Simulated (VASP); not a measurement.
A convergence study with VASP on CeO2 (space group no. 225 when undisturbed): a few settings are varied, all else stays as given below, so the limit is that of these other settings. One atom is moved off its site, so that forces are finite.

```
CELL_PARAMETERS angstrom
      0.00000     2.69148     2.69148
      2.69148     0.00000     2.69148
      2.69148     2.69148     0.00000
ATOMIC_POSITIONS crystal
  Ce 0.00929 0.00929 0.99071
  O  0.25000 0.25000 0.25000
  O  0.75000 0.75000 0.75000
```

Level of theory: PBE GGA, VASP's PBE PAW potentials (set 64) (plane waves; VASP). The last row used: 400 eV cut-off, 8×8×8 Γ-centred mesh, Fermi-Dirac smearing of 0.020 eV, potentials Ce O.

Gaps are read on the run's mesh, which can miss a band edge. E is extrapolated to zero smearing (the mean of the free energy and the energy without entropy). The small step in pressure between SIGMA = 0.1 and 0.02 is numerical scatter, not an effect of smearing, since the entropy term is already negligible there.

```tsv
setting	E (eV/atom)	pressure (GPa)	largest force (eV/Å)	gap on the mesh (eV)	irreducible k-points
SIGMA = 1.0	-8.6451	18.48	0.532	3.673	59
SIGMA = 0.5	[?]	[?]	[?]	[?]	59
SIGMA = 0.2	-8.7357	3.83	0.414	2.023	59
SIGMA = 0.1	-8.7384	3.77	0.412	2.009	59
SIGMA = 0.02	-8.7384	3.68	0.412	[?]	59
```

Q: What belongs in the gaps?

A: 
- SIGMA = 0.5, E (eV/atom): -8.6703
- SIGMA = 0.5, pressure (GPa): 8.22
- SIGMA = 0.5, largest force (eV/Å): 0.454
- SIGMA = 0.5, gap on the mesh (eV): 2.471
- SIGMA = 0.02, gap on the mesh (eV): 2.010

VASP warned of too few bands at SIGMA = 1.0; SIGMA = 0.5.

Left out are rungs that failed or repeat a setting and relaxations that didn't move; long series are thinned to 24 rows.

The structure is a typed CeO2 crystal (space group no. 225). The cell was not relaxed at this level, it is distorted from the ideal structure. The run is not spin-polarised, so no magnetic state was tried. At SIGMA = 1.0 and 0.5 the highest band is partly occupied, so those two rows need more bands.
